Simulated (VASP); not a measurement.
Here is the system:

```
CELL_PARAMETERS angstrom
      1.77387    -3.07243     0.00000
      1.77387     3.07243     0.00000
      0.00000     0.00000     6.06907
ATOMIC_POSITIONS crystal
  Hf 0.00000 0.00000 0.00000
  S  0.33333 0.66667 0.23166
  S  0.66667 0.33333 0.76834
```

Method: MS2 meta-GGA, VASP's PBE PAW potentials (set 64) (plane waves; VASP 6.6.1). Numerical set-up: 520 eV cut-off, 7×7×4 Γ-centred mesh, Gaussian smearing of 0.050 eV, potentials Hf_pv S.

Problem. The ions and cell shape at fixed volume are relaxed. Which structure does the run end with?

Solution. 
```
CELL_PARAMETERS angstrom
      1.79958    -3.11696     0.00000
      1.79958     3.11696     0.00000
      0.00000     0.00000     5.89689
ATOMIC_POSITIONS crystal
  Hf 0.00000 0.00000 0.00000
  S  0.33333 0.66667 0.24429
  S  0.66667 0.33333 0.75571
```
Space group P-3m1 (164), at a tolerance of 0.03 Å.

Problem. How much energy does the relaxation gain?

Solution. The energy (σ→0) changes by -23.4 meV/atom, in 5 ionic steps.

```tsv
step	E(σ→0) (eV)	max force (eV/Å)	pressure (GPa)	volume (Å³)
1	-15.7812	0.863	6.86	66.15
2	-15.8318	0.297	3.89	66.15
3	-15.8409	0.067	2.01	66.15
4	-15.8499	0.024	1.53	66.15
5	-15.8513	0.004	1.26	66.15
```

The compound is HfS2 in the 1T layered structure. This cell is one point of a volume scan, at 0.94 of the reference volume. Symmetry was kept, so distortions that lower it aren't found.
